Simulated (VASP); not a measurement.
Given:

```
NiSb
1.0
    1.98564    -3.43924     0.00000
    1.98564     3.43924     0.00000
    0.00000     0.00000     5.16129
Ni Sb
2 2
Direct
  0.00000   0.00000   0.50000
  0.00000   0.00000   0.00000
  0.33333   0.66667   0.25000
  0.66667   0.33333   0.75000
```

Calculation: PBE GGA, VASP's PBE PAW potentials (set 64) (plane waves; VASP). Run with 480 eV cut-off, 8×8×6 Γ-centred mesh, first-order Methfessel-Paxton smearing of 0.10 eV, potentials Ni Sb.

Each row applies one change to this cell, which was relaxed at other settings and keeps the small stress of the first row; at a fixed cut-off the stress holds a Pulay part, so it need not integrate to ΔE exactly. Stress is in GPa, positive when the cell is compressed.

```tsv
change	ΔE (meV/atom)	σxx	σyy	σzz	largest shear component, with its sign (GPa)	largest force (eV/Å)
none	0.0	0.12	0.12	0.22	0.00	0.000
isotropic strain of -1.0 %	6.4	3.78	3.78	3.76	0.00	0.000
isotropic strain of +4.0 %	73.9	-9.73	-9.73	-9.43	0.00	0.000
atom 2 (Ni) moved by 0.050 Å along y	1.5	0.15	0.21	0.26	-0.05	0.231
isotropic strain of +0.5 %	1.1	-1.52	-1.52	-1.38	0.00	0.000
```

Failed runs are left out, and for metals the shear rows, which the mesh's noise covers.

The compound is NiSb in the NiAs type structure. The run is not spin-polarised, so no magnetic state was tried.
